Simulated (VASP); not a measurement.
# Li3Ca (Pm-3m) in VASP: further runs

Runs on Li3Ca. Level: PBE. Tasks: relaxation of cell and atoms, single point.

Everything below comes from runs of VASP 6.6.1. Logs are shortened: lines on timing, memory, paths and dates and some standing lists are left out, and cuts for length are marked.

## 1. The cell of the first run

It takes space group Pm-3m (No. 221, cubic). Conventional cell: a = 5.180 Å, b = 5.180 Å, c = 5.180 Å, α = 90.00°, β = 90.00°, γ = 90.00°. Within 3.4 Å of Ca (site symmetry m-3m) lie 6 Li at 2.59 Å. Within 3.4 Å of Li (site symmetry 4/mmm) lie 2 Ca at 2.59 Å.

## 2. Relaxation of cell and atoms, PBE, target pressure 30 GPa, at which the enthalpy is minimised

File INCAR:

```
PREC     = Accurate       # precision mode
ENCUT    = 750            # plane-wave cutoff, eV
EDIFF    = 1E-7           # SCF threshold, eV
ISMEAR   = -1             # smearing method
SIGMA    = 0.1            # smearing width, eV
LREAL    = F              # projectors in reciprocal space
LASPH    = T              # aspherical terms in the spheres
NELM     = 120            # most SCF steps
ALGO     = Normal         # electronic algorithm
ISIF     = 3              # what is computed and relaxed
LWAVE    = F              # write WAVECAR
LCHARG   = F              # write CHGCAR
GGA      = PE             # functional
IBRION   = 2              # ionic algorithm
NSW      = 60             # ionic steps
EDIFFG   = -0.03          # ionic threshold
PSTRESS  = 300.0        
GGA_COMPAT= F            
NELMIN   = 4
```

File KPOINTS:

```
regular mesh
0
Gamma
  5 5 5
```

File POSCAR:

```
Li3Ca
1.0
    5.1800000000      0.0000000000      0.0000000000
    0.0000000000      5.1800000000      0.0000000000
    0.0000000000      0.0000000000      5.1800000000
Ca Li
1 3
Direct
    0.0000000000      0.0000000000      0.0000000000
    0.5000000000      0.0000000000      0.0000000000
    0.0000000000      0.0000000000      0.5000000000
    0.0000000000      0.5000000000      0.0000000000
```

Potentials or basis: VASP PAW PBE potentials, release 64 (Ca_sv, Li_sv).

On the command line:

```console
> cat potpaw_PBE.64/Ca_sv/POTCAR potpaw_PBE.64/Li_sv/POTCAR > POTCAR
> mpirun -np 1 vasp_std > vasp.out
```

OUTCAR:

```text
PREC = Accurate
   ENCUT = 750
   EDIFF = 1E-7
   ISMEAR = -1
   LREAL = F
   LASPH = T
   NELM = 120
   ISIF = 3
   GGA = PE
   IBRION = 2
   NSW = 60
   EDIFFG = -0.03
   PSTRESS = 300.0
   NELMIN = 4

 ion  position               nearest neighbor table
   1  0.000  0.000  0.000-   2 2.59   3 2.59   4 2.59   3 2.59   4 2.59   2 2.59
   2  0.500  0.000  0.000-   1 2.59   1 2.59
   3  0.000  0.000  0.500-   1 2.59   1 2.59
   4  0.000  0.500  0.000-   1 2.59   1 2.59

  LATTYP: Found a simple cubic cell.
 ALAT       =     5.1800000000

  Lattice vectors:

 A1 = (   5.1800000000,   0.0000000000,   0.0000000000)
 A2 = (   0.0000000000,   5.1800000000,   0.0000000000)
 A3 = (   0.0000000000,   0.0000000000,   5.1800000000)

Analysis of symmetry for initial positions (statically):
=====================================================================
 Subroutine PRICEL returns:
 Original cell was already a primitive cell.

 Routine SETGRP: Setting up the symmetry group for a
 simple cubic supercell.

 Subroutine GETGRP returns: Found 48 space group operations
 (whereof 48 operations were pure point group operations)
 out of a pool of 48 trial point group operations.

The static configuration has the point symmetry O_h .

Analysis of symmetry for dynamics (positions and initial velocities):
=====================================================================
 Subroutine PRICEL returns:
 Original cell was already a primitive cell.

 Routine SETGRP: Setting up the symmetry group for a
 simple cubic supercell.

 Subroutine GETGRP returns: Found 48 space group operations
 (whereof 48 operations were pure point group operations)
 out of a pool of 48 trial point group operations.

The dynamic configuration has the point symmetry O_h .

 Subroutine INISYM returns: Found 48 space group operations
 (whereof 48 operations are pure point group operations),
 and found     1 'primitive' translations

----------------------------------------------------------------------------------------

                                     Primitive cell

  volume of cell :     138.9918

  direct lattice vectors                    reciprocal lattice vectors
     5.180000000  0.000000000  0.000000000     0.193050193  0.000000000  0.000000000
     0.000000000  5.180000000  0.000000000     0.000000000  0.193050193  0.000000000
     0.000000000  0.000000000  5.180000000     0.000000000  0.000000000  0.193050193

  length of vectors
     5.180000000  5.180000000  5.180000000     0.193050193  0.193050193  0.193050193

  position of ions in fractional coordinates (direct lattice)
     0.000000000  0.000000000  0.000000000
     0.500000000  0.000000000  0.000000000
     0.000000000  0.000000000  0.500000000
     0.000000000  0.500000000  0.000000000

  ion indices of the primitive-cell ions
   primitive index   ion index
                 1           1
                 2           2
                 3           3
                 4           4

----------------------------------------------------------------------------------------

 KPOINTS: regular mesh

Automatic generation of k-mesh.
 Grid dimensions read from file:
 generate k-points for:    5    5    5

 Generating k-lattice:

  Cartesian coordinates                     Fractional coordinates (reciprocal lattice)
     0.038610039  0.000000000  0.000000000     0.200000000  0.000000000  0.000000000
     0.000000000  0.038610039  0.000000000     0.000000000  0.200000000  0.000000000
     0.000000000  0.000000000  0.038610039     0.000000000  0.000000000  0.200000000

  Length of vectors
     0.038610039  0.038610039  0.038610039

  Shift w.r.t. Gamma in fractional coordinates (k-lattice)
     0.000000000  0.000000000  0.000000000

 Subroutine IBZKPT returns following result:
 ===========================================

 Found     10 irreducible k-points:

 Following reciprocal coordinates:
            Coordinates               Weight
  0.000000  0.000000  0.000000      1.000000
  0.200000  0.000000  0.000000      6.000000
  0.400000  0.000000  0.000000      6.000000
  0.200000  0.200000  0.000000     12.000000
  0.400000  0.200000  0.000000     24.000000
  0.400000  0.400000  0.000000     12.000000
  0.200000  0.200000  0.200000      8.000000
  0.400000  0.200000  0.200000     24.000000
  0.400000  0.400000  0.200000     24.000000
  0.400000  0.400000  0.400000      8.000000
   k-points           NKPTS =     10   k-points in BZ     NKDIM =     10   number of bands    NBANDS=     13
   number of dos      NEDOS =    301   number of ions     NIONS =      4
   total plane-waves  NPLWV = 110592
   dimension x,y,z NGX =    48 NGY =   48 NGZ =   48
   dimension x,y,z NGXF=    96 NGYF=   96 NGZF=   96
   ions per type =               1   3
   NGX,Y,Z   is equivalent  to a cutoff of  15.41, 15.41, 15.41 a.u.
   NGXF,Y,Z  is equivalent  to a cutoff of  30.81, 30.81, 30.81 a.u.
 SYSTEM =  unknown system
   PREC   = accura    normal or accurate (medium, high low for compatibility)
   ISTART =      0    job   : 0-new  1-cont  2-samecut
   ICHARG =      2    charge: 1-file 2-atom 10-const
   ISPIN  =      1    spin polarized calculation?
   LNONCOLLINEAR =      F non collinear calculations
   LSORBIT =      F    spin-orbit coupling
   LASPH  =      T    aspherical Exc in radial PAW
   ENCUT  =  750.0 eV  55.12 Ry    7.42 a.u.  11.57 11.57 11.57*2*pi/ulx,y,z
   NELM   =    120;   NELMIN=  4; NELMDL= -5     # of ELM steps
   EDIFF  = 0.1E-06   stopping-criterion for ELM
   LREAL  =      F    real-space projection
   EDIFFG = -.3E-01   stopping-criterion for IOM
   NSW    =     60    number of steps for IOM
   IBRION =      2    ionic relax: 0-MD 1-quasi-New 2-CG
   NFREE  =      1    steps in history (QN), initial steepest desc. (CG)
   ISIF   =      3    stress and relaxation
   ISYM   =      2    0-nonsym 1-usesym 2-fastsym
   POTIM  = 0.5000    time-step for ionic-motion
   TEBEG  =    0.0;   TEEND  =   0.0 temperature during run
   PSTRESS=  300.0 pullay stress
   NELECT =      19.0000    total number of electrons
   NUPDOWN=      -1.0000    fix difference up-down
   EMIN   =  10.00;   EMAX   =-10.00  energy-range for DOS
   EFERMI =   0.00;   METHOD = LEGACY
   ISMEAR =    -1;   SIGMA  =   0.10  broadening in eV -4-tet -1-fermi 0-gaus
   EFERMI_NEDOS =   21; number of points for ismear=-14 and -15
   IALGO  =     38    algorithm
   IMIX   =      4    mixing-type and parameters
     AMIX     =   0.40;   BMIX     =  1.00
     AMIX_MAG =   1.60;   BMIX_MAG =  1.00
  volume/ion in A,a.u.               =      34.75       234.49
  Fermi-wavevector in a.u.,A,eV,Ry     =   0.843328  1.593658  9.676481  0.711201
  Thomas-Fermi vector in A             =   1.958177
   LORBIT       =      0    0 simple, 1 ext, 2 COOP (PROOUT), +10 PAW based schemes
   GGA     = PE    functional components
   LHFCALC =     F    Hartree Fock is set to
   AEXX    =    0.0000 exact exchange contribution
   IVDW    =     0    specifies the selected vdW correction
   LEPSILON=     F    determine dielectric tensor
   LRPA    =     F    only Hartree local field effects (RPA)
 conjugate gradient relaxation of ions
 non-spin polarized calculation
  energy-cutoff  :      750.00
  volume of cell :      138.99
 maximum number of plane-waves:      6507
 NGX is ok and might be reduce to    48
   NGX = 23   NGY = 23   NGZ = 23

--------------------------------------- Ionic step        1  -------------------------------------------

 number of electron      19.0000011 magnetization

 Free energy of the ion-electron system (eV)
  ---------------------------------------------------
  ext. energy  EPLUGINS =         0.00000000
  ---------------------------------------------------
  free energy    TOTEN  =        -2.72767541 eV

  energy without entropy =       -2.60203596  energy(sigma->0) =       -2.66485569

 E-fermi :  -0.0105     XC(G=0):  -6.3154

 val. band max:       -0.0351047429   @ k =   0.4000   0.4000   0.2000
 cond. band min:      -0.0022694078   @ k =   0.2000   0.2000   0.2000
 fundamental gap:      0.0328353351
 Fermi energy:        -0.0104692595

 k-point     1 :       0.0000    0.0000    0.0000
  band No.  band energies     occupation
      1     -47.9302      2.00000
      2     -47.9265      2.00000
      3     -47.9265      2.00000
      4     -42.6428      2.00000
      5     -23.7211      2.00000
      6     -23.7211      2.00000
      7     -23.7211      2.00000
      8      -3.1226      2.00000
      9       0.6401      0.00299
     10       0.6401      0.00299
     11       0.9294      0.00017
     12       0.9294      0.00017
     13       0.9294      0.00017

 k-point     2 :       0.2000    0.0000    0.0000
  band No.  band energies     occupation
      1     -47.9298      2.00000
      2     -47.9267      2.00000
      3     -47.9265      2.00000
      4     -42.6432      2.00000
      5     -23.7210      2.00000
      6     -23.7210      2.00000
      7     -23.7188      2.00000
      8      -2.9420      2.00000
      9      -0.0462      1.17659
     10       0.7094      0.00149
     11       0.8801      0.00027
[... 199 lines left out ...]
  FREE ENERGIE OF THE ION-ELECTRON SYSTEM (eV)
  ---------------------------------------------------
  free  energy   TOTEN  =         4.0391147011 eV

  energy  without entropy=        4.1068409404  energy(sigma->0) =        4.07297782

  enthalpy is  TOTEN    =        14.2208749103 eV   P V=       10.1817602092

--------------------------------------- Ionic step        3  -------------------------------------------

 number of electron      18.9999997 magnetization

 Free energy of the ion-electron system (eV)
  ---------------------------------------------------
  ext. energy  EPLUGINS =         0.00000000
  ---------------------------------------------------
  free energy    TOTEN  =         3.56908260 eV

  energy without entropy =        3.63907165  energy(sigma->0) =        3.60407713

 E-fermi :   3.6602     XC(G=0):  -8.9424

 val. band max:        3.5334314712   @ k =   0.2000   0.2000   0.0000
 cond. band min:       3.8037147911   @ k =   0.4000   0.0000   0.0000
 fundamental gap:      0.2702833199
 Fermi energy:         3.6601757985

 k-point     1 :       0.0000    0.0000    0.0000
  band No.  band energies     occupation
      1     -45.5018      2.00000
      2     -45.2598      2.00000
      3     -45.2598      2.00000
      4     -38.6450      2.00000
      5     -20.3129      2.00000
      6     -20.3129      2.00000
      7     -20.3129      2.00000
      8      -0.2210      2.00000
      9       5.4242      0.00000
     10       5.4242      0.00000
     11       5.5630      0.00000
     12       5.5630      0.00000
     13       5.5630      0.00000

 k-point     2 :       0.2000    0.0000    0.0000
  band No.  band energies     occupation
      1     -45.4786      2.00000
      2     -45.2713      2.00000
      3     -45.2597      2.00000
      4     -38.6785      2.00000
      5     -20.3082      2.00000
      6     -20.3082      2.00000
      7     -20.2255      2.00000
      8       0.0970      2.00000
      9       4.5489      0.00028
     10       4.5723      0.00022
     11       4.5723      0.00022
[... 150 lines left out ...]
 POSITION                                       TOTAL-FORCE (eV/Angst)
 -----------------------------------------------------------------------------------
      0.00000      0.00000      0.00000         0.000000      0.000000      0.000000
      1.92161     -0.00000     -0.00000         0.000000      0.000000      0.000000
     -0.00000     -0.00000      1.92161         0.000000     -0.000000      0.000000
     -0.00000      1.92161     -0.00000        -0.000000      0.000000      0.000000
 -----------------------------------------------------------------------------------
    total drift:                                0.000000      0.000000      0.000000

  FREE ENERGIE OF THE ION-ELECTRON SYSTEM (eV)
  ---------------------------------------------------
  free  energy   TOTEN  =         3.5690825997 eV

  energy  without entropy=        3.6390716518  energy(sigma->0) =        3.60407713

  enthalpy is  TOTEN    =        14.1982292914 eV   P V=       10.6291466917

 reached required accuracy - stopping structural energy minimisation
```

Wall time 2.3 min (1 thread of Intel Xeon 8481C, shared host); peak memory 0.36 GiB.

What came out:

```
Free energy                                                : 3.5691 eV
Relaxed volume                                             : 14.19 Å³/atom
Relaxed cell                                               : a = 3.843 Å, b = 3.843 Å, c = 3.843 Å, α = 90.00°, β = 90.00°, γ = 90.00°
Space group after relaxing (to 0.1 Å)                      : Pm-3m (No. 221)
Energy change on relaxing (the run minimises the enthalpy) : +1574.2 meV/atom
Ionic steps                                                : 3
Pressure after relaxing                                    : 30.0 GPa
Band gap on the k mesh                                     : zero (an odd number of electrons rules out a gap without spin polarisation)
```

Step by step:
| step | energy change (eV) | largest force (eV/Å) | pressure (GPa) | volume (Å³) |
| --- | --- | --- | --- | --- |
| 1 | 0.0000 | 0.0000 | 4.33 | 138.99 |
| 2 | 6.7668 | 0.0000 | 33.14 | 54.38 |
| 3 | 6.2968 | 0.0000 | 29.98 | 56.77 |

Final structure:
```yaml
crystal:
  lattice:
    - [3.84323, 0.00000, 0.00000]
    - [0.00000, 3.84323, 0.00000]
    - [0.00000, 0.00000, 3.84323]
  atoms:
    - { symbol: Ca, position: [0.00000, 0.00000, 0.00000] }
    - { symbol: Li, position: [0.50000, 0.00000, 0.00000] }
    - { symbol: Li, position: [0.00000, 0.00000, 0.50000] }
    - { symbol: Li, position: [0.00000, 0.50000, 0.00000] }
```

Caveat: the cell is relaxed towards a set pressure, so the run minimises the enthalpy, not the energy; the volume moved by over 15 % at a fixed basis, so the end points are rough; atoms lie so close that the PAW spheres overlap strongly, which falsifies energies and pressures.

## 3. Relaxation of cell and atoms, PBE, target pressure 45 GPa, at which the enthalpy is minimised

File INCAR:

```
  PREC = Accurate
  ENCUT = 750
  EDIFF = 1E-7
  ISMEAR = -1
  SIGMA = 0.1
  LREAL = False
  LASPH = True
  NELM = 120
  ALGO = Normal
  ISIF = 3
  LWAVE = False
  LCHARG = False
  GGA = PE
  IBRION = 2
  NSW = 60
  EDIFFG = -0.03
  PSTRESS = 450.0
  GGA_COMPAT = False
  NELMIN = 4
```

File KPOINTS:

```
Automatic mesh
0
Gamma
  5 5 5
```

POSCAR is that of step 2.

Potentials or basis: VASP PAW PBE potentials, release 64 (Ca_sv, Li_sv).

On the command line:

```console
> cat potpaw_PBE.64/Ca_sv/POTCAR potpaw_PBE.64/Li_sv/POTCAR > POTCAR
> mpirun -np 1 vasp_std > vasp.out
```

It took 3.8 min on 1 thread of Intel Xeon 8481C, shared host; peak memory 0.37 GiB.

The run converged. Its results:

```
Free energy                                                : 5.5882 eV
Relaxed volume                                             : 11.99 Å³/atom
Relaxed cell                                               : a = 3.633 Å, b = 3.633 Å, c = 3.633 Å, α = 90.00°, β = 90.00°, γ = 90.00°
Space group after relaxing (to 0.1 Å)                      : Pm-3m (No. 221)
Energy change on relaxing (the run minimises the enthalpy) : +2079.0 meV/atom
Ionic steps                                                : 5
Pressure after relaxing                                    : 45.2 GPa
Band gap on the k mesh                                     : zero (an odd number of electrons rules out a gap without spin polarisation)
```

Step by step:
```
step  energy change (eV)  largest force (eV/Å)  pressure (GPa)  volume (Å³)
   1              0.0000                0.0000            4.33       138.99
   2             23.0367                0.0000          262.46        26.35
   3              6.8109                0.0000           33.45        54.17
   4              7.5647                0.0000           39.04        50.82
   5              8.3159                0.0000           45.15        47.96
```

Final structure:
```
CELL_PARAMETERS angstrom
3.63311 0.00000 0.00000
0.00000 3.63311 0.00000
0.00000 0.00000 3.63311
ATOMIC_POSITIONS crystal
Ca 0.00000 0.00000 0.00000
Li 0.50000 0.00000 0.00000
Li 0.00000 0.00000 0.50000
Li 0.00000 0.50000 0.00000
```

Levels at points of the mesh, in eV from the Fermi level:
```tsv
k point	band 6	band 7	band 8	band 9	band 10	band 11	band 12	band 13
(0.00, 0.00, 0.00)	-24.04	-24.04	-3.99	2.10	2.10	2.10	3.31	3.31
```

Caveat: the cell is relaxed towards a set pressure, so the run minimises the enthalpy, not the energy; the volume moved by over 15 % at a fixed basis, so the end points are rough; atoms lie so close that the PAW spheres overlap strongly, which falsifies energies and pressures.

## 4. Single point, PBE

This run uses another cell than the first one, of 11.52 Å³/atom.

File INCAR:

```
SYSTEM = Li3Ca
PREC     = Accurate       ! precision mode
ENCUT    = 750            ! plane-wave cutoff, eV
EDIFF    = 1E-6           ! SCF threshold, eV
ISMEAR   = -1             ! smearing method
SIGMA    = 0.1            ! smearing width, eV
LREAL    = .FALSE.        ! projectors in reciprocal space
LASPH    = .TRUE.         ! aspherical terms in the spheres
NELM     = 120            ! most SCF steps
ALGO     = Normal         ! electronic algorithm
ISIF     = 2              ! what is computed and relaxed
LWAVE    = .FALSE.        ! write WAVECAR
LCHARG   = .FALSE.        ! write CHGCAR
GGA      = PE             ! functional
NBANDS   = 18             ! bands
GGA_COMPAT= .FALSE.
```

File KPOINTS:

```
Automatic mesh
0
G
  5 5 5
  0 0 0
```

File POSCAR:

```
Li3Ca
1.0
    3.5850111465      0.0000000000      0.0000000000
    0.0000000000      3.5850111465      0.0000000000
    0.0000000000      0.0000000000      3.5850111465
Ca Li
1 3
Direct
    0.0000000000      0.0000000000      0.0000000000
    0.0000000000      0.5000000000      0.5000000000
    0.5000000000      0.0000000000      0.5000000000
    0.5000000000      0.5000000000      0.0000000000
```

On the command line:

```console
> cat potpaw_PBE.64/Ca_sv/POTCAR potpaw_PBE.64/Li_sv/POTCAR > POTCAR
> mpirun -np 1 vasp_std > vasp.out
```

Wall time 15 s (1 thread of Intel Xeon 8481C, shared host); peak memory 0.17 GiB.

The run converged. Its results:

* Free energy: -2.2639 eV
* Pressure: 44.7 GPa
* Band gap on the k mesh: zero (an odd number of electrons rules out a gap without spin polarisation)

Levels at points of the mesh, in eV from the Fermi level:
| k point | band 6 | band 7 | band 8 | band 9 | band 10 | band 11 | band 12 | band 13 |
| --- | --- | --- | --- | --- | --- | --- | --- | --- |
| (0.00, 0.00, 0.00) | -21.81 | -21.81 | -4.84 | 0.35 | 0.35 | 2.09 | 2.09 | 2.09 |

Caveat: the cell stands under pressure.

## 5. Overview

```tsv
task	cell	gap on the mesh (eV)	pressure (GPa)
relaxation of cell and atoms	relaxed to 30 GPa from a = 5.180 Å, 4 atoms, atomic positions A	none	30.0
relaxation of cell and atoms	relaxed to 45 GPa from a = 5.180 Å, 4 atoms, atomic positions A	none	45.2
single point	a = 3.585 Å, 4 atoms, atomic positions B	none	44.7
```

Alike in all rows: level PBE; potentials or basis VASP PAW PBE potentials, release 64 (Ca_sv, Li_sv); no spin polarisation; k mesh 5 × 5 × 5; cutoff (eV) 750; smearing fermi-dirac 0.1 eV.

Caveats: the cell is relaxed towards a set pressure, so the run minimises the enthalpy, not the energy (at least some runs); the volume moved by over 15 % at a fixed basis, so the end points are rough (at least some runs); atoms lie so close that the PAW spheres overlap strongly, which falsifies energies and pressures (at least some runs); the cell stands under pressure (at least some runs).

Total energies depend on the potentials used, so only differences within one code and one set of settings carry meaning.

The gap in the log of VASP goes by the Fermi energy; the results here count the filled bands.